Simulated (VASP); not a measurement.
## Cs2RbMg2Cl7 (a cell with a defect): single point with PBEsol

Cs2RbMg2Cl7 (a cell with a defect):

```xyz
12
Lattice="-0.0224 5.1933 -0.0049 5.1908 -0.0224 -0.0107 2.6120 2.5982 -13.5491" Properties=species:S:1:pos:R:3 pbc="T T T"
Cl    5.0299    5.2244  -13.7790
Cl    2.5011    5.1422  -10.7044
Cl    5.5378    2.6328  -11.1201
Cl    5.2943    2.5650   -2.7815
Cl    2.5221    5.0639   -2.7154
Cl    2.5318    2.9220   -5.4126
Cl    5.5305    5.2111   -8.5428
Mg    2.5186    2.4251   -2.8621
Mg    4.9331    5.1737  -11.0510
Rb    2.3600    2.6832   -8.5816
Cs    5.2392    4.8303   -5.2961
Cs    7.7306    2.9996  -13.2080
```

The cell was built by a generator and needn't be a form met in nature.

- Program: VASP 6.6.1
- Task: single point
- Functional: PBEsol
- Potentials or basis: VASP PAW PBE potentials, release 64 (Cl, Mg, Rb_sv, Cs_sv)
- Cutoff: 520 eV
- k mesh: 3 × 3 × 1
- Occupations: fermi-dirac, width 0.1 eV
- Spin: no spin polarisation
- Dipole correction: no
- Further INCAR settings: ALGO = Normal; EDIFF = 1e-06; NBANDS = 52

```
Pressure               : -1.0 GPa
Largest force          : 1.208 eV/Å
Band gap on the k mesh : 3.59 eV, indirect (least direct gap 3.82 eV)
```

Forces in eV/Å, atoms in the order of the input:
```
Cl   0.188  0.029  0.728
Cl   0.880  0.328 -0.464
Cl  -1.098 -0.179  0.379
Cl  -0.616 -0.251 -0.037
Cl   0.196  0.460 -0.055
Cl   0.263 -0.688  0.262
Cl  -0.703  0.053 -0.278
Mg   0.192  0.134 -0.009
Mg   0.445  0.112  0.151
Rb   0.120 -0.122 -0.017
Cs  -0.232  0.488  0.433
Cs   0.363 -0.365 -1.093
```

Stress tensor (GPa, compression positive):
```
-0.34  0.14 -0.79
 0.14 -1.57  0.32
-0.79  0.32 -1.16
```

Levels at points of the mesh, in eV from the valence-band top:
| k point | band 37 | band 38 | band 39 | band 40 | band 41 | band 42 | band 43 | band 44 |
| --- | --- | --- | --- | --- | --- | --- | --- | --- |
| (0.00, 0.00, 0.00) | -0.47 | -0.33 | -0.30 | -0.23 | 3.59 | 4.79 | 5.17 | 6.13 |

Run time: 3.5 min on 1 thread of Intel(R) Xeon(R) Platinum 8488C (Sapphire Rapids), with other jobs on the host, peak memory 0.46 GiB.

Caveat: the PAW data sets were made with another functional, which shifts forces and pressure a little; spin-orbit coupling is left out, which moves the levels of the heavy elements.
